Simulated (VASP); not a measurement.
Here is the system:

```yaml
crystal:
  lattice:
    - [0.00000, 1.77910, 1.76868]
    - [1.75949, 0.00000, 1.76868]
    - [1.75949, 1.77910, 0.00000]
  atoms:
    - { symbol: C, position: [0.00000, 0.00000, 0.00000] }
    - { symbol: C, position: [0.23658, 0.26342, 0.26342] }
```

All values below come from PBE GGA, VASP's PBE PAW potentials (set 64) (plane waves; VASP). Settings: 520 eV cut-off, 11×11×11 Γ-centred mesh, Gaussian smearing of 0.050 eV, potentials C.

Problem. Predict the energy per atom (σ→0), pressure, largest force.

Solution. 
```yaml
energy per atom (σ→0): -9.063 eV/atom
pressure: 14.47 GPa
largest_force: 1.845 eV/Å
```

The absolute energy has meaning only against runs of the same code, potentials and settings.

The compound is C in the diamond structure. The cell was not relaxed at this level, atoms are displaced from their ideal sites.
